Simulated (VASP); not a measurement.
Given:

```yaml
crystal:
  lattice:
    - [3.88697, 0.00000, 0.00000]
    - [-1.94348, 3.36621, 0.00000]
    - [0.00000, 0.00000, 5.21951]
  atoms:
    - { symbol: Te, position: [0.33333, 0.66667, 0.25868] }
    - { symbol: Te, position: [0.66667, 0.33333, 0.74132] }
    - { symbol: Rh, position: [0.00000, 0.00000, 0.00000] }
```

Method: LDA (Ceperley-Alder, Perdew-Zunger), VASP's LDA PAW potentials (set 64) (plane waves; VASP). Run with 530 eV cut-off, 8×8×6 Γ-centred mesh, first-order Methfessel-Paxton smearing of 0.10 eV, potentials Te Rh_pv.

Finite-difference elastic constants of metals are sensitive to mesh and smearing; shear constants can be off by tens of GPa.

Question: Give the elastic stiffness tensor with the ions relaxed (GPa, in the frame of the cell).

Answer: 
```tsv
	xx	yy	zz	yz	xz	xy
xx	128	74.6	47.8	-12.6	0.0	0.0
yy	74.6	128	47.8	12.6	0.0	0.0
zz	47.8	47.8	80.7	0.0	0.0	0.0
yz	-12.6	12.6	0.0	15.5	0.0	0.0
xz	0.0	0.0	0.0	0.0	15.5	-12.6
xy	0.0	0.0	0.0	0.0	-12.6	26.9
```

Question: What does the run give for the Hill bulk modulus, Hill shear modulus, Young's modulus, Poisson's ratio?

Answer: 
```
Quantity              Result
------------------  --------
Hill bulk modulus   71.8 GPa
Hill shear modulus  18.2 GPa
Young's modulus     50.4 GPa
Poisson's ratio        0.383
```

The structure comes from a computed database's Te2Rh entry (P-3m1); how it stands against other phases isn't given here. It was relaxed first, which changed the volume by -8 %. The electron count is odd and the run is not spin-polarised, which forces a metal.
